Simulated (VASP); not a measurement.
Method: PBE GGA with D4 dispersion, VASP's PBE PAW potentials (set 64) (plane waves; VASP).

VASP ran on this input.

File KPOINTS:
```
k-points along high-symmetry lines
15
Line-mode
Reciprocal
  0.000000   0.000000   0.000000 ! GAMMA
  0.500000   0.000000   0.500000 ! X

  0.500000   0.000000   0.500000 ! X
  0.625000   0.250000   0.625000 ! U

  0.375000   0.375000   0.750000 ! K
  0.000000   0.000000   0.000000 ! GAMMA

  0.000000   0.000000   0.000000 ! GAMMA
  0.500000   0.500000   0.500000 ! L

  0.500000   0.500000   0.500000 ! L
  0.500000   0.250000   0.750000 ! W

  0.500000   0.250000   0.750000 ! W
  0.500000   0.000000   0.500000 ! X
```

**POSCAR**
```
EuS
1
    0.0000000000     2.9042738862     2.9042738862
    2.9042738862     0.0000000000     2.9042738862
    2.9042738862     2.9042738862     0.0000000000
Eu S
1 1
Direct
  0.0000000000   0.0000000000   0.0000000000
  0.5000000000   0.5000000000   0.5000000000
```

**INCAR**
```
! general
SYSTEM  = EuS
PREC    = Accurate
ENCUT   = 520
LREAL   = F
LASPH   = T
ICHARG  = 11

! electronic loop
EDIFF   = 1E-7
NELM    = 100
ALGO    = Normal
LMAXMIX = 6

! smearing
ISMEAR  = 0
SIGMA   = 0.05

! functional
GGA     = PE
IVDW    = 13

! output
LWAVE   = F
LCHARG  = F
LORBIT  = 11
```

POTCAR, in this order: Eu_2 S (PBE.64 set). Program: vasp_std. Read from the step before: CHGCAR.

What VASP printed:

### OUTCAR
```
 ion  position               nearest neighbor table
   1  0.000  0.000  0.000-   2 2.90   2 2.90   2 2.90   2 2.90   2 2.90   2 2.90
   2  0.500  0.500  0.500-   1 2.90   1 2.90   1 2.90   1 2.90   1 2.90   1 2.90
  LATTYP: Found a face centered cubic cell.
 ALAT       =     5.8085477724
 Subroutine PRICEL returns:
 Original cell was already a primitive cell.
 Subroutine GETGRP returns: Found 48 space group operations
The static configuration has the point symmetry O_h .
The dynamic configuration has the point symmetry O_h .
 Subroutine INISYM returns: Found 48 space group operations
   k-points           NKPTS =     90   k-points in BZ     NKDIM =     90   number of bands    NBANDS=     11
   number of dos      NEDOS =    301   number of ions     NIONS =      2
   total plane-waves  NPLWV =  32768
   dimension x,y,z NGX =    32 NGY =   32 NGZ =   32
   dimension x,y,z NGXF=    64 NGYF=   64 NGZF=   64
   ions per type =               1   1
   PREC   = accura    normal or accurate (medium, high low for compatibility)
   ISTART =      0    job   : 0-new  1-cont  2-samecut
   ICHARG =     11    charge: 1-file 2-atom 10-const
   ISPIN  =      1    spin polarized calculation?
   LNONCOLLINEAR =      F non collinear calculations
   LSORBIT =      F    spin-orbit coupling
   INIWAV =      1    electr: 0-lowe 1-rand  2-diag
   ENCUT  =  520.0 eV  38.22 Ry    6.18 a.u.   7.64  7.64  7.64*2*pi/ulx,y,z
   NELM   =    100;   NELMIN=  2; NELMDL= -5     # of ELM steps
   EDIFF  = 0.1E-06   stopping-criterion for ELM
   LREAL  =      F    real-space projection
   NLSPLINE    = F    spline interpolate recip. space projectors
   LMAXMIX     =    6 max onsite mixed and CHGCAR
   VOSKOWN=      0    Vosko Wilk Nusair interpolation
   EDIFFG = 0.1E-05   stopping-criterion for IOM
   NSW    =      0    number of steps for IOM
   NBLOCK =      1;   KBLOCK =      1    inner block; outer block
   IBRION =     -1    ionic relax: 0-MD 1-quasi-New 2-CG
   NFREE  =      0    steps in history (QN), initial steepest desc. (CG)
   ISIF   =      2    stress and relaxation
   ISYM   =      2    0-nonsym 1-usesym 2-fastsym
   TEIN   =    0.0    initial temperature
   TEBEG  =    0.0;   TEEND  =   0.0 temperature during run
...
```

**OSZICAR**
```
       N       E                     dE             d eps       ncg     rms          rms(c)
DAV:   1     0.676323890473E+02    0.67632E+02   -0.59876E+03  2060   0.113E+03
DAV:   2    -0.277899508097E+01   -0.70411E+02   -0.66109E+02  2889   0.288E+02
DAV:   3    -0.900784910748E+01   -0.62289E+01   -0.56713E+01  3298   0.633E+01
DAV:   4    -0.913085877971E+01   -0.12301E+00   -0.12263E+00  3252   0.717E+00
DAV:   5    -0.913266311879E+01   -0.18043E-02   -0.18012E-02  3150   0.816E-01
DAV:   6    -0.913269385446E+01   -0.30736E-04   -0.30726E-04  3238   0.109E-01
DAV:   7    -0.913269424959E+01   -0.39513E-06   -0.39509E-06  3037   0.116E-02
DAV:   8    -0.913269425647E+01   -0.68794E-08   -0.68925E-08  2677   0.140E-03
   1 F= -.97555311E+01 E0= -.97555311E+01  d E =-.104876E-12
```

File OUTCAR:
```
 val. band max:        2.1588278413   @ k =   0.0000   0.0000   0.0000

 cond. band min:       4.0727217982   @ k =   0.5000   0.0000   0.5000



 k-point     1 :       0.0000    0.0000    0.0000
  band No.  band energies     occupation
      1     -13.7633      2.00000
      2     -13.7633      2.00000
      3     -13.7633      2.00000
      4      -9.0053      2.00000
      5       2.1588      2.00000
      6       2.1588      2.00000
      7       2.1588      2.00000
      8       6.2079      0.00000
      9       6.2079      0.00000
     10       6.2079      0.00000
     11       6.3061      0.00000

 k-point     2 :       0.0357    0.0000    0.0357
  band No.  band energies     occupation
      1     -13.7726      2.00000
      2     -13.7652      2.00000
      3     -13.7652      2.00000
      4      -8.9851      2.00000
      5       2.0386      2.00000
      6       2.1430      2.00000
      7       2.1430      2.00000
      8       6.1632      0.00000
      9       6.2691      0.00000
     10       6.2702      0.00000
     11       6.3906      0.00000

 k-point     3 :       0.0714    0.0000    0.0714
  band No.  band energies     occupation
      1     -13.7993      2.00000
      2     -13.7709      2.00000
      3     -13.7709      2.00000
      4      -8.9277      2.00000
      5       1.7326      2.00000
      6       2.0992      2.00000
      7       2.0992      2.00000
      8       6.0369      0.00000
      9       6.4481      0.00000
     10       6.4481      0.00000
     11       6.5480      0.00000

 k-point     4 :       0.1071    0.0000    0.1071
  band No.  band energies     occupation
      1     -13.8395      2.00000
      2     -13.7799      2.00000
      3     -13.7799      2.00000
      4      -8.8417      2.00000
      5       1.3448      2.00000
      6       2.0371      2.00000
      7       2.0371      2.00000
      8       5.8495      0.00000
      9       6.7135      0.00000
     10       6.7326      0.00000
...
```

The 4f electrons are frozen in the core of the lanthanide potential, so 4f levels, which can set the real gap, and their magnetism are missing. The density is held fixed in this step, so its total energy and stress have no physical meaning.

The compound is EuS in the rock salt structure. It was relaxed first, which changed the volume by -8 %.
